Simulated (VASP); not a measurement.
OSZICAR of a VASP run on AsGe₆₂:

### OSZICAR
```
...
RMM:   4    -0.271339846588E+03   -0.21171E-03   -0.30959E-03   334   0.954E-02    0.361E-02
RMM:   5    -0.271339897451E+03   -0.50863E-04   -0.64547E-04   349   0.420E-02    0.153E-02
RMM:   6    -0.271339908101E+03   -0.10651E-04   -0.11944E-04   303   0.168E-02    0.860E-03
RMM:   7    -0.271339909283E+03   -0.11816E-05   -0.14808E-05   196   0.640E-03
   2 F= -.27133991E+03 E0= -.27130792E+03  d E =-.866597E-01
       N       E                     dE             d eps       ncg     rms          rms(c)
DAV:   1    -0.271346331157E+03   -0.64231E-02   -0.60655E-01   344   0.146E+00    0.275E-01
RMM:   2    -0.271350615593E+03   -0.42844E-02   -0.50435E-02   320   0.389E-01    0.832E-02
RMM:   3    -0.271351420600E+03   -0.80501E-03   -0.74122E-03   332   0.151E-01    0.439E-02
RMM:   4    -0.271351501744E+03   -0.81145E-04   -0.11051E-03   339   0.562E-02    0.208E-02
RMM:   5    -0.271351518012E+03   -0.16268E-04   -0.20741E-04   336   0.241E-02    0.927E-03
RMM:   6    -0.271351521068E+03   -0.30561E-05   -0.34886E-05   215   0.981E-03
   3 F= -.27135152E+03 E0= -.27132108E+03  d E =-.982715E-01
       N       E                     dE             d eps       ncg     rms          rms(c)
DAV:   1    -0.271351640628E+03   -0.12262E-03   -0.79117E-03   360   0.166E-01    0.307E-02
RMM:   2    -0.271351694809E+03   -0.54182E-04   -0.63798E-04   320   0.437E-02    0.940E-03
RMM:   3    -0.271351704415E+03   -0.96052E-05   -0.87420E-05   275   0.167E-02    0.487E-03
RMM:   4    -0.271351705435E+03   -0.10207E-05   -0.12309E-05   191   0.614E-03
   4 F= -.27135171E+03 E0= -.27132107E+03  d E =-.984558E-01
       N       E                     dE             d eps       ncg     rms          rms(c)
DAV:   1    -0.271364604437E+03   -0.12900E-01   -0.23146E-01   336   0.899E-01    0.143E-01
RMM:   2    -0.271365792045E+03   -0.11876E-02   -0.14561E-02   320   0.212E-01    0.500E-02
RMM:   3    -0.271366053661E+03   -0.26162E-03   -0.24309E-03   339   0.850E-02    0.313E-02
RMM:   4    -0.271366072311E+03   -0.18651E-04   -0.32536E-04   331   0.314E-02    0.136E-02
RMM:   5    -0.271366076903E+03   -0.45912E-05   -0.63565E-05   247   0.136E-02
   5 F= -.27136608E+03 E0= -.27133505E+03  d E =-.143715E-01
       N       E                     dE             d eps       ncg     rms          rms(c)
DAV:   1    -0.271373496943E+03   -0.74246E-02   -0.73889E-01   336   0.161E+00    0.256E-01
RMM:   2    -0.271377346710E+03   -0.38498E-02   -0.46924E-02   320   0.381E-01    0.896E-02
RMM:   3    -0.271378225097E+03   -0.87839E-03   -0.80782E-03   342   0.153E-01    0.584E-02
RMM:   4    -0.271378269586E+03   -0.44489E-04   -0.90705E-04   331   0.542E-02    0.271E-02
RMM:   5    -0.271378285093E+03   -0.15507E-04   -0.21064E-04   335   0.251E-02    0.957E-03
RMM:   6    -0.271378287088E+03   -0.19947E-05   -0.43826E-05   225   0.109E-02
   6 F= -.27137829E+03 E0= -.27134664E+03  d E =-.265817E-01
       N       E                     dE             d eps       ncg     rms          rms(c)
DAV:   1    -0.271388016998E+03   -0.97319E-02   -0.33751E-01   336   0.103E+00    0.143E-01
RMM:   2    -0.271389530679E+03   -0.15137E-02   -0.18118E-02   320   0.228E-01    0.533E-02
RMM:   3    -0.271389888838E+03   -0.35816E-03   -0.31617E-03   339   0.944E-02    0.345E-02
RMM:   4    -0.271389920402E+03   -0.31564E-04   -0.41644E-04   329   0.347E-02    0.157E-02
RMM:   5    -0.271389925530E+03   -0.51284E-05   -0.76696E-05   270   0.150E-02
   7 F= -.27138993E+03 E0= -.27135776E+03  d E =-.116384E-01
       N       E                     dE             d eps       ncg     rms          rms(c)
DAV:   1    -0.271394310459E+03   -0.43901E-02   -0.10998E+00   320   0.186E+00    0.260E-01
RMM:   2    -0.271399299680E+03   -0.49892E-02   -0.59420E-02   320   0.413E-01    0.963E-02
RMM:   3    -0.271400517409E+03   -0.12177E-02   -0.10659E-02   341   0.171E-01    0.643E-02
RMM:   4    -0.271400604674E+03   -0.87266E-04   -0.11795E-03   332   0.603E-02    0.319E-02
RMM:   5    -0.271400621187E+03   -0.16513E-04   -0.24560E-04   331   0.279E-02    0.889E-03
RMM:   6    -0.271400624434E+03   -0.32464E-05   -0.50215E-05   237   0.117E-02
   8 F= -.27140062E+03 E0= -.27136764E+03  d E =-.223373E-01
       N       E                     dE             d eps       ncg     rms          rms(c)
DAV:   1    -0.271408118418E+03   -0.74972E-02   -0.36590E-01   352   0.108E+00    0.151E-01
RMM:   2    -0.271409728532E+03   -0.16101E-02   -0.19232E-02   320   0.238E-01    0.549E-02
RMM:   3    -0.271410096741E+03   -0.36821E-03   -0.32402E-03   336   0.976E-02    0.346E-02
RMM:   4    -0.271410134753E+03   -0.38012E-04   -0.44593E-04   330   0.359E-02    0.165E-02
RMM:   5    -0.271410140000E+03   -0.52470E-05   -0.85050E-05   278   0.161E-02
   9 F= -.27141014E+03 E0= -.27137704E+03  d E =-.951557E-02
       N       E                     dE             d eps       ncg     rms          rms(c)
DAV:   1    -0.271412507382E+03   -0.23726E-02   -0.44685E-01   320   0.119E+00    0.166E-01
RMM:   2    -0.271414489417E+03   -0.19820E-02   -0.23556E-02   320   0.263E-01    0.609E-02
RMM:   3    -0.271414942208E+03   -0.45279E-03   -0.39696E-03   336   0.108E-01    0.387E-02
RMM:   4    -0.271414989587E+03   -0.47379E-04   -0.54698E-04   331   0.397E-02    0.185E-02
RMM:   5    -0.271414996393E+03   -0.68063E-05   -0.10451E-04   296   0.179E-02    0.454E-03
RMM:   6    -0.271414997539E+03   -0.11454E-05   -0.18575E-05   209   0.715E-03
  10 F= -.27141500E+03 E0= -.27138177E+03  d E =-.143731E-01
       N       E                     dE             d eps       ncg     rms          rms(c)
DAV:   1    -0.271415039632E+03   -0.43239E-04   -0.48950E-02   360   0.393E-01    0.548E-02
RMM:   2    -0.271415252928E+03   -0.21330E-03   -0.25661E-03   320   0.867E-02    0.200E-02
RMM:   3    -0.271415300668E+03   -0.47741E-04   -0.43576E-04   337   0.357E-02    0.126E-02
RMM:   4    -0.271415304421E+03   -0.37530E-05   -0.58738E-05   240   0.131E-02
  11 F= -.27141530E+03 E0= -.27138203E+03  d E =-.146800E-01
       N       E                     dE             d eps       ncg     rms          rms(c)
DAV:   1    -0.271418247006E+03   -0.29463E-02   -0.38873E-01   320   0.107E+00    0.140E-01
RMM:   2    -0.271419873147E+03   -0.16261E-02   -0.18951E-02   320   0.228E-01    0.550E-02
RMM:   3    -0.271420236271E+03   -0.36312E-03   -0.31938E-03   340   0.937E-02    0.363E-02
RMM:   4    -0.271420263439E+03   -0.27168E-04   -0.40333E-04   326   0.348E-02    0.131E-02
RMM:   5    -0.271420270140E+03   -0.67005E-05   -0.78599E-05   271   0.147E-02
  12 F= -.27142027E+03 E0= -.27138708E+03  d E =-.496572E-02
       N       E                     dE             d eps       ncg     rms          rms(c)
DAV:   1    -0.271420321604E+03   -0.58165E-04   -0.39428E-01   352   0.108E+00    0.141E-01
RMM:   2    -0.271421978780E+03   -0.16572E-02   -0.19267E-02   320   0.230E-01    0.554E-02
RMM:   3    -0.271422345796E+03   -0.36702E-03   -0.32188E-03   339   0.943E-02    0.365E-02
RMM:   4    -0.271422376044E+03   -0.30248E-04   -0.42660E-04   327   0.352E-02    0.137E-02
RMM:   5    -0.271422382572E+03   -0.65274E-05   -0.80329E-05   275   0.149E-02
  13 F= -.27142238E+03 E0= -.27138932E+03  d E =-.707815E-02
       N       E                     dE             d eps       ncg     rms          rms(c)
DAV:   1    -0.271424825902E+03   -0.24499E-02   -0.20596E-01   320   0.818E-01    0.125E-01
RMM:   2    -0.271425954202E+03   -0.11283E-02   -0.12809E-02   320   0.194E-01    0.437E-02
RMM:   3    -0.271426195630E+03   -0.24143E-03   -0.21396E-03   341   0.787E-02    0.288E-02
RMM:   4    -0.271426213631E+03   -0.18001E-04   -0.29927E-04   327   0.293E-02    0.122E-02
RMM:   5    -0.271426217342E+03   -0.37101E-05   -0.51697E-05   241   0.122E-02
  14 F= -.27142622E+03 E0= -.27139358E+03  d E =-.383477E-02
       N       E                     dE             d eps       ncg     rms          rms(c)
DAV:   1    -0.271426450162E+03   -0.23653E-03   -0.63066E-02   344   0.453E-01    0.692E-02
RMM:   2    -0.271426798095E+03   -0.34793E-03   -0.39445E-03   320   0.108E-01    0.245E-02
RMM:   3    -0.271426873366E+03   -0.75271E-04   -0.66665E-04   341   0.439E-02    0.164E-02
RMM:   4    -0.271426878803E+03   -0.54364E-05   -0.93895E-05   259   0.164E-02
  15 F= -.27142688E+03 E0= -.27139449E+03  d E =-.449623E-02
       N       E                     dE             d eps       ncg     rms          rms(c)
DAV:   1    -0.271428187524E+03   -0.13142E-02   -0.18147E-01   320   0.755E-01    0.108E-01
RMM:   2    -0.271429032786E+03   -0.84526E-03   -0.10182E-02   320   0.167E-01    0.412E-02
RMM:   3    -0.271429261301E+03   -0.22851E-03   -0.20038E-03   346   0.702E-02    0.279E-02
RMM:   4    -0.271429272954E+03   -0.11653E-04   -0.20719E-04   318   0.248E-02    0.153E-02
RMM:   5    -0.271429274657E+03   -0.17028E-05   -0.48924E-05   245   0.124E-02
  16 F= -.27142927E+03 E0= -.27139731E+03  d E =-.239585E-02
       N       E                     dE             d eps       ncg     rms          rms(c)
DAV:   1    -0.271429405184E+03   -0.13223E-03   -0.29592E-02   344   0.305E-01    0.439E-02
RMM:   2    -0.271429546527E+03   -0.14134E-03   -0.17018E-03   320   0.684E-02    0.169E-02
RMM:   3    -0.271429585534E+03   -0.39007E-04   -0.34034E-04   335   0.289E-02    0.117E-02
RMM:   4    -0.271429587566E+03   -0.20315E-05   -0.35138E-05   217   0.102E-02
  17 F= -.27142959E+03 E0= -.27139780E+03  d E =-.270876E-02
```

Question: Which electronic solver shows in the log?

Answer: Each ionic step shown in full opens with blocked Davidson (DAV) and then goes on with RMM-DIIS (RMM). The INCAR had ALGO = Fast.

Question: Can the final energy be trusted as converged?

Answer: The run converged. It stopped with EDIFF = 1E-5, NELM = 100, NSW = 70 and EDIFFG = -0.03 after 17 ionic steps (PBE GGA, plane waves, VASP's PBE PAW potentials (set 64)). The cell is charged, with a uniform compensating background. The supercell is sampled at Γ alone, which is coarse: total energies, pressure and levels can be off, energies of defects by several tenths of an eV.

The cell is a supercell with a defect, built from Ge (diamond): As_Ge-vac_Ge, charge -1. The run is not spin-polarised, so no state with unpaired spins was tried. The smearing of 0.05 eV also leaves the top levels partly filled (1.28, 0.37 and 0.35 electrons), so the energy is that of a smeared state, not of a defect with cleanly filled levels.
